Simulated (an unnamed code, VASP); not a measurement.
**CsNbCl2: VASP beside the unnamed code**

```
Cs Nb Cl
1.0
     3.33087    0.00000    0.00000
     0.00000    3.33087    0.00000
     0.00000    0.00000    8.48649
Cs Nb Cl
1 1 2
Cartesian
  1.6654 1.6654 4.2432
  1.6654 1.6654 0.0000
  0.0000 0.0000 6.9981
  0.0000 0.0000 1.4884
```

Change from the starting cell: species swapped into the Er2GaCu type (P4/mmm, No. 123).

Alike in both runs: functional PBE; k mesh 6 × 6 × 2; occupations gaussian, width 0.1 eV; no spin polarisation.

The unnamed code relaxed the structure, and its values are those at the end. VASP's run is a single point on that final structure, the one shown.

```csv
,VASP,unnamed code
version,VASP 6.6.1,unnamed code
potentials or method,"VASP PAW PBE potentials, release 64 (Cs_sv, Nb_sv, Cl)","scalar-relativistic, plane waves, PAW"
plane-wave cutoff (eV),520,420
valence electrons in the cell,36,36
```

|  | VASP | unnamed code | unnamed code less VASP |
| --- | --- | --- | --- |
| gap on the k mesh at the Fermi level (eV) | none | none | - |
| pressure (GPa) | 0.1 | 0.0 | -0.10 |

A gap of «none» marks a metal or a gap that the smearing closes. With one functional, cell and mesh, what is left measures potentials, basis and numerics.

Caveats: the k mesh is coarse (spacing up to 0.37 Å⁻¹), so the values aren't converged. The runs have no spin-orbit coupling, so splittings on Cs are missing.

Run times:

- unnamed code: 15 s of wall time on 1 thread of an AMD EPYC 7R43 (Zen 3), started by `dft run input.yaml --threads 1 --pin off --max-ram 2048MiB --backend cpu --events-out ev --progress --plain --runs-dir out`.

Each time is that of a single run on a host shared with other jobs, which can slow it. The unnamed code's time covers its whole relaxation, of 5 steps. The unnamed code was a development build.
